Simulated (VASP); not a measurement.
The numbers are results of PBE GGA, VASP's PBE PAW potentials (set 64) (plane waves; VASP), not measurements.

VASP ran on this input.

### INCAR
```
SYSTEM = HgS
PREC = Accurate; ENCUT = 500; LREAL = .FALSE.
LASPH = .TRUE.
EDIFF = 1E-6; NELM = 100; ALGO = Normal
LMAXMIX = 6
ISMEAR = 1; SIGMA = 0.1
GGA = PE
IBRION = 2; NSW = 40; ISIF = 3
EDIFFG = -0.02; PSTRESS = 50
LWAVE = .FALSE.; LCHARG = .FALSE.
```

### POSCAR
```
HgS
1
    0.0000000000     2.9197958688     2.9197958688
    2.9197958688     0.0000000000     2.9197958688
    2.9197958688     2.9197958688    -0.0000000000
Hg S
1 1
Direct
  0.0000000000   0.0000000000   0.0000000000
  0.2500000000   0.2500000000   0.2500000000
```

File KPOINTS:
```
Automatic mesh
0
Gamma
11 11 11
0 0 0
```

POTCAR, in this order: Hg S (PBE.64 set). Program: vasp_std.

The resulting files:

File OSZICAR:
```
       N       E                     dE             d eps       ncg     rms          rms(c)
DAV:   1     0.114444545214E+03    0.11444E+03   -0.86850E+03  1464   0.121E+03
DAV:   2     0.434070456220E-01   -0.11440E+03   -0.10841E+03  1646   0.288E+02
DAV:   3    -0.490473261518E+01   -0.49481E+01   -0.49218E+01  1736   0.611E+01
DAV:   4    -0.494409978378E+01   -0.39367E-01   -0.39357E-01  1636   0.569E+00
DAV:   5    -0.494467825957E+01   -0.57848E-03   -0.57847E-03  1761   0.686E-01    0.112E+01
DAV:   6    -0.450310652786E+01    0.44157E+00   -0.92843E-01  2154   0.151E+01    0.842E+00
DAV:   7    -0.449514848382E+01    0.79580E-02   -0.20029E-01  1506   0.373E+00    0.369E+00
DAV:   8    -0.449309361388E+01    0.20549E-02   -0.23920E-02  1616   0.233E+00    0.320E-01
DAV:   9    -0.449272727611E+01    0.36634E-03   -0.36044E-03  1686   0.105E+00    0.116E-01
DAV:  10    -0.449272730654E+01   -0.30436E-07   -0.29913E-04  1581   0.252E-01    0.651E-02
DAV:  11    -0.449273275939E+01   -0.54528E-05   -0.29320E-05  1656   0.459E-02    0.675E-02
DAV:  12    -0.449273590360E+01   -0.31442E-05   -0.12462E-05  1531   0.307E-02    0.457E-02
DAV:  13    -0.449275589677E+01   -0.19993E-04   -0.31428E-05  1466   0.591E-02    0.856E-02
DAV:  14    -0.449275327499E+01    0.26218E-05   -0.23252E-06  1625   0.119E-02    0.528E-02
DAV:  15    -0.449275111869E+01    0.21563E-05   -0.33911E-06  1466   0.116E-02    0.785E-03
DAV:  16    -0.449275094048E+01    0.17822E-06   -0.12610E-06   859   0.759E-03
   1 F= -.29391235E+01 E0= -.29391701E+01  d E =-.293912E+01
```

OUTCAR:
```
------------------------ aborting loop because EDIFF is reached ----------------------------------------
  FORCE on cell =-STRESS in cart. coord.  units (eV):
  Direction    XX          YY          ZZ          XY          YZ          ZX
  --------------------------------------------------------------------------------------
  Total        1.5663787      1.5663787      1.5663787      0.0000000     -0.0000000      0.0000000
  in kB       50.4103713     50.4103713     50.4103713      0.0000000     -0.0000000      0.0000000
  external PRESSURE =       0.4103713 kB  Pullay stress =      50.0000000 kB
  volume of cell :       49.78
      direct lattice vectors                 reciprocal lattice vectors
     0.000000000  2.919795869  2.919795869    -0.171244848  0.171244848  0.171244848
     2.919795869  0.000000000  2.919795869     0.171244848 -0.171244848  0.171244848
     2.919795869  2.919795869  0.000000000     0.171244848  0.171244848 -0.171244848
  FREE ENERGIE OF THE ION-ELECTRON SYSTEM (eV)
  ---------------------------------------------------
  free  energy   TOTEN  =        -4.4927509405 eV

  energy  without entropy=       -4.4928908323  energy(sigma->0) =       -4.49279757
  enthalpy is  TOTEN    =        -2.9391234870 eV   P V=        1.5536274535

 reached required accuracy - stopping structural energy minimisation
```
(Selected blocks of OUTCAR.)

**OUTCAR**
```
 val. band max:        2.2040139575   @ k =   0.0000   0.0000   0.0000

 cond. band min:       2.7747050810   @ k =   0.0909   0.0000   0.0000


 Fermi energy:         2.2043463902

 k-point     1 :       0.0000    0.0000    0.0000
  band No.  band energies     occupation
      1     -11.1339      2.00000
      2      -4.9425      2.00000
      3      -4.9425      2.00000
      4      -4.9425      2.00000
      5      -4.0160      2.00000
      6      -4.0160      2.00000
      7       1.7683      2.00000
      8       2.2040      1.00563
      9       2.2040      1.00563
     10       2.2040      1.00563
     11       8.2186      0.00000
     12       8.2186      0.00000
     13       8.2186      0.00000

 k-point     2 :       0.0909    0.0000    0.0000
  band No.  band energies     occupation
      1     -11.0924      2.00000
      2      -4.9305      2.00000
      3      -4.9220      2.00000
      4      -4.9220      2.00000
      5      -4.0179      2.00000
      6      -4.0179      2.00000
      7       1.0637      2.00000
      8       2.1197      2.00219
      9       2.1197      2.00219
     10       2.7747     -0.00000
     11       7.9680      0.00000
     12       8.3355      0.00000
     13       8.3355      0.00000

 k-point     3 :       0.1818    0.0000    0.0000
  band No.  band energies     occupation
      1     -10.9791      2.00000
      2      -4.8724      2.00000
      3      -4.8691      2.00000
      4      -4.8691      2.00000
      5      -4.0180      2.00000
      6      -4.0180      2.00000
      7       0.0561      2.00000
      8       1.9006      2.00015
      9       1.9006      2.00015
     10       3.3489     -0.00000
     11       7.7135      0.00000
     12       8.6092      0.00000
     13       8.6092      0.00000

 k-point     4 :       0.2727    0.0000    0.0000
  band No.  band energies     occupation
      1     -10.8267      2.00000
      2      -4.8068      2.00000
      3      -4.8068      2.00000
...
```

Unless said otherwise, spin-orbit coupling is left out, though it shifts the bands of the heavy elements here.

The compound is HgS in the zinc blende structure, metacinnabar; cinnabar is the stable form. It was relaxed first under an external pressure of 5 GPa.
